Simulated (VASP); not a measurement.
Method: PBE GGA + U (Dudarev) with spin-orbit coupling, VASP's PBE PAW potentials (set 64) (plane waves; VASP).

The input files of a VASP run:

**KPOINTS**
```
K-points
0
Gamma
  16 16 16
```

File POSCAR:
```
CoO
2.9882120
  0.5082522047   0.2934397127   0.8096746095
 -0.5082522047   0.2934397127   0.8096746095
  0.0000000000  -0.5868790906   0.8096746105
Co O
1 1
Cartesian
  0.0000000000   0.0000000000   0.0000000000
  0.0000000000   0.0000001674   1.2145119148
```

**INCAR**
```
# general
SYSTEM     = CoO
PREC       = Accurate
ENCUT      = 520
LREAL      = .False.
LASPH      = .True.
ISYM       = 2
NBANDS     = 26
ICHARG     = 11

# electronic loop
EDIFF      = 1E-7
NELM       = 100
ALGO       = Normal
LMAXMIX    = 4

# smearing
ISMEAR     = -5

# functional
GGA        = PE
GGA_COMPAT = .False.

# spin
LSORBIT    = .True.
SAXIS      = 0 0 1

# DFT+U
LDAU       = .True.
LDAUTYPE   = 2
LDAUL      = 2 -1
LDAUU      = 3.32 0
LDAUJ      = 0 0
LDAUPRINT  = 1

# output
LWAVE      = .False.
LCHARG     = .False.
LORBIT     = 11

# other
LORBMOM    = .True.
```

POTCAR, in this order: Co O (PBE.64 set). Program: vasp_ncl. Read from the step before: CHGCAR. The INCAR's line for the spin-polarised start is left out here.

What VASP printed:

File OUTCAR:
```
 ion  position               nearest neighbor table
   1  0.000  0.000  0.000-   2 2.13   2 2.13   2 2.13   2 2.13   2 2.13   2 2.13
   2  0.500  0.500  0.500-   1 2.13   1 2.13   1 2.13   1 2.13   1 2.13   1 2.13
  LATTYP: Found a trigonal (rhomboedric) cell.
 ALAT       =     2.9882120626
 COS(alpha) =     0.4833592979
 Subroutine PRICEL returns:
 Original cell was already a primitive cell.
 Subroutine GETGRP returns: Found 12 space group operations
The static configuration has the point symmetry D_3d.
The dynamic configuration has the point symmetry D_3d.
 Subroutine GETGRP returns: Found  6 space group operations
The overall configuration has the point symmetry S_6 .
 Subroutine INISYM returns: Found  6 space group operations
 Subroutine IBZKPT returns following result:
 Found    690 irreducible k-points:

 Following reciprocal coordinates:
            Coordinates               Weight
  0.000000  0.000000  0.000000      1.000000
  0.062500  0.000000 -0.000000      6.000000
  0.125000  0.000000 -0.000000      6.000000
  0.187500  0.000000  0.000000      6.000000
  0.250000  0.000000 -0.000000      6.000000
  0.312500 -0.000000  0.000000      6.000000
...
```

File OSZICAR:
```
       N       E                     dE             d eps       ncg     rms          rms(c)
DAV:   1     0.115036505727E+03    0.11504E+03   -0.69605E+03 36440   0.145E+03
DAV:   2     0.142163543087E+00   -0.11489E+03   -0.10412E+03 38346   0.326E+02
DAV:   3    -0.112346942204E+02   -0.11377E+02   -0.10977E+02 40200   0.113E+02
DAV:   4    -0.114893510245E+02   -0.25466E+00   -0.25401E+00 40054   0.168E+01
DAV:   5    -0.114981049290E+02   -0.87539E-02   -0.87528E-02 48054   0.295E+00
DAV:   6    -0.114983338064E+02   -0.22888E-03   -0.22890E-03 42974   0.401E-01
DAV:   7    -0.114983361820E+02   -0.23756E-05   -0.23763E-05 48992   0.453E-02
DAV:   8    -0.114983362138E+02   -0.31742E-07   -0.31602E-07 39160   0.456E-03
   1 F= -.11498336E+02 E0= -.11498336E+02  d E =0.000000E+00  mag=     0.0000     0.0000     3.0000
```

**OUTCAR**
```



 magnetization (x)

# of ion       s       p       d       tot
------------------------------------------
    1        0.000   0.000   0.000   0.000
    2        0.000   0.000   0.000   0.000
--------------------------------------------------
tot          0.000   0.000   0.000   0.000

 magnetization (y)

# of ion       s       p       d       tot
------------------------------------------
    1        0.000   0.000   0.000   0.000
    2        0.000   0.000   0.000   0.000
--------------------------------------------------
tot          0.000   0.000   0.000   0.000

 magnetization (z)

# of ion       s       p       d       tot
------------------------------------------
    1        0.021   0.017   2.687   2.724
    2        0.023   0.231   0.000   0.254
--------------------------------------------------
tot          0.044   0.248   2.687   2.978

 orbital moment (x)

 # of ion     p       d       tot
 ----------------------------------------
  1         0.000  -0.000  -0.000
  2         0.000   0.000   0.000

 orbital moment (y)

 # of ion     p       d       tot
 ----------------------------------------
  1        -0.000   0.000   0.000
  2         0.000   0.000   0.000

 orbital moment (z)

 # of ion     p       d       tot
 ----------------------------------------
  1        -0.000   0.238   0.237
  2         0.002   0.000   0.002

 Ion:    1  E_soc:     -0.0182096

 Ion:    2  E_soc:     -0.0001864
```
(Selected blocks of OUTCAR.)

### OUTCAR
```
 val. band max:        7.6996443994   @ k =  -0.3125   0.3125   0.2500

 cond. band min:       7.6763766537   @ k =   0.3125   0.0625   0.0625



 k-point     1 :       0.0000    0.0000    0.0000
  band No.  band energies     occupation
      1     -12.1110      1.00000
      2     -11.6735      1.00000
      3       2.7534      1.00000
      4       2.8117      1.00000
      5       2.9435      1.00000
      6       3.0732      1.00000
      7       3.7384      1.00000
      8       4.9113      1.00000
      9       4.9444      1.00000
     10       5.1130      1.00000
     11       5.2045      1.00000
     12       5.4050      1.00000
     13       5.4348      1.00000
     14       5.5843      1.00000
     15       6.7458      1.00000
     16       6.8498      1.00000
     17       8.9568      0.00000
     18       9.1831      0.00000
     19       9.2186      0.00000
     20       9.5003      0.00000
     21      24.6668      0.00000
     22      24.7901      0.00000
     23      24.8120      0.00000
     24      24.8360      0.00000
     25      25.7111      0.00000
     26      26.0434      0.00000

 k-point     2 :       0.0625    0.0000   -0.0000
  band No.  band energies     occupation
      1     -12.0704      1.00000
      2     -11.6321      1.00000
      3       2.6332      1.00000
      4       2.6984      1.00000
      5       2.8938      1.00000
      6       3.0566      1.00000
      7       3.7192      1.00000
      8       4.7594      1.00000
      9       4.9476      1.00000
     10       5.0782      1.00000
     11       5.2254      1.00000
     12       5.2428      1.00000
     13       5.3244      1.00000
     14       5.5763      1.00000
     15       6.8100      1.00000
     16       6.9453      1.00000
     17       9.2554      0.00000
     18       9.2933      0.00000
     19       9.3309      0.00000
     20       9.8006      0.00000
     21      23.2908      0.00000
     22      23.8764      0.00000
     23      24.7795      0.00000
...
```

The density is held fixed in this step, so its total energy and stress have no physical meaning. Moments are given in the frame of SAXIS. The run has a spin-polarised start. With one Co per cell the order is ferromagnetic, whereas CoO's ground state is antiferromagnetic, so the moments and the missing gap belong to the ferromagnetic state.

The structure comes from a computed database's CoO entry (R-3m); how it stands against other phases isn't given here. It was relaxed first. A gapless solution with U can be a metastable orbital state.
